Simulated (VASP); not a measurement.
A VASP calculation is set up with these files.

### INCAR
```
SYSTEM = CoSi2
PREC = Accurate
ENCUT = 400
EDIFF = 1E-6
NELM = 100
ALGO = Normal
LREAL = .FALSE.
LASPH = .TRUE.
ISMEAR = 1
SIGMA = 0.1
GGA = PE
LMAXMIX = 4
LWAVE = .FALSE.
LCHARG = .FALSE.
ISIF = 2
IBRION = 2
NSW = 0
EDIFFG = -0.01
```

### POSCAR
```
CoSi2
1
    0.0000000000     2.6800000000     2.6800000000
    2.6800000000     0.0000000000     2.6800000000
    2.6800000000     2.6800000000     0.0000000000
Co Si
1 2
Direct
 -0.0130597015   0.0130597015   0.0317164179
  0.2500000000   0.2500000000   0.2500000000
  0.7500000000   0.7500000000   0.7500000000
```

**KPOINTS**
```
Automatic mesh
0
Gamma
8 8 8
0 0 0
```

POTCAR, in this order: Co Si (PBE.64 set). Program: vasp_std.

Output of the run:

File standard output:
```
 POSCAR found type information on POSCAR CoSi
 POSCAR found :  2 types and       3 ions
 Reading from existing POTCAR
 Reading from existing POTCAR
 LDA part: xc-table for (Slater+PW92), standard interpolation
 POSCAR, INCAR and KPOINTS ok, starting setup
 WAVECAR not read
 entering main loop
       N       E                     dE             d eps       ncg     rms          rms(c)
DAV:   1     0.606310213808E+02    0.60631E+02   -0.58888E+03  3600   0.110E+03
DAV:   2    -0.169394904980E+02   -0.77571E+02   -0.72435E+02  3640   0.235E+02
DAV:   3    -0.205158682080E+02   -0.35764E+01   -0.34485E+01  4616   0.575E+01
DAV:   4    -0.206011749414E+02   -0.85307E-01   -0.85089E-01  4256   0.870E+00
DAV:   5    -0.206038065237E+02   -0.26316E-02   -0.26312E-02  4804   0.155E+00    0.144E+01
DAV:   6    -0.242560927265E+02   -0.36523E+01   -0.39812E+01  4516   0.137E+02    0.178E+01
DAV:   7    -0.192029918048E+02    0.50531E+01   -0.16981E+01  4664   0.107E+02    0.349E+00
DAV:   8    -0.192340371972E+02   -0.31045E-01   -0.11423E+00  4460   0.929E+00    0.199E+00
DAV:   9    -0.191962537008E+02    0.37783E-01   -0.12291E-01  4524   0.743E+00    0.463E-01
DAV:  10    -0.191962771313E+02   -0.23431E-04   -0.60535E-03  4424   0.863E-01    0.583E-02
DAV:  11    -0.191962686129E+02    0.85185E-05   -0.32120E-04  5352   0.306E-01    0.366E-02
DAV:  12    -0.191962887990E+02   -0.20186E-04   -0.50484E-05  3868   0.805E-02    0.190E-02
DAV:  13    -0.191962893692E+02   -0.57026E-06   -0.22207E-06  3796   0.126E-02
   1 F= -.19196289E+02 E0= -.19196332E+02  d E =0.128793E-03
```

File OUTCAR:
```
------------------------ aborting loop because EDIFF is reached ----------------------------------------
  FORCE on cell =-STRESS in cart. coord.  units (eV):
  Direction    XX          YY          ZZ          XY          YZ          ZX
  --------------------------------------------------------------------------------------
  Total        0.1276585      0.2671929      0.2981463      0.2429430      0.0000000      0.0000000
  in kB        5.3128323     11.1199045     12.4081098     10.1106865      0.0000000      0.0000000
  external PRESSURE =       9.6136156 kB  Pullay stress =       0.0000000 kB
  volume of cell :       38.50
      direct lattice vectors                 reciprocal lattice vectors
     0.000000000  2.680000000  2.680000000    -0.186567164  0.186567164  0.186567164
     2.680000000  0.000000000  2.680000000     0.186567164 -0.186567164  0.186567164
     2.680000000  2.680000000  0.000000000     0.186567164  0.186567164 -0.186567164
 POSITION                                       TOTAL-FORCE (eV/Angst)
 -----------------------------------------------------------------------------------
      0.12000      2.73000      2.68000        -1.386428     -0.598595      0.000000
      1.34000      1.34000      1.34000         0.693214      0.299298      0.128917
      4.02000      4.02000      4.02000         0.693214      0.299298     -0.128917
 -----------------------------------------------------------------------------------
    total drift:                               -0.000329     -0.000013      0.000001
  FREE ENERGIE OF THE ION-ELECTRON SYSTEM (eV)
  ---------------------------------------------------
  free  energy   TOTEN  =       -19.1962893692 eV

  energy  without entropy=      -19.1964181626  energy(sigma->0) =      -19.19633230
```
(Selected blocks of OUTCAR.)

Problem. Read input and log: which fault does this run have?
A) NSW = 0, so the ions never move
B) POTCAR lists the elements in another order than POSCAR
C) fractional coordinates stand under the word Cartesian
D) LDAUL, LDAUU and LDAUJ hold more entries than there are species

Solution. A, NSW = 0, so the ions never move. The run ends without an error. Against the sound run, the energy per atom (σ→0) increases by 0.033 eV/atom; the pressure rises by 1.51 GPa; the largest force increases by 1.509 eV/Å.

To mend it, set NSW = 40.

The mended run (PBE GGA, plane waves, VASP's PBE PAW potentials (set 64)) converges, and its OSZICAR ends with
```
   7 F= -.19293921E+02 E0= -.19293879E+02  d E =-.173730E-04
```

The compound is CoSi2 in the fluorite structure. The cell was not relaxed at this level, atoms are displaced from their ideal sites. The run is not spin-polarised, so no magnetic state was tried. The electron count is odd and the run is not spin-polarised, which forces a metal.
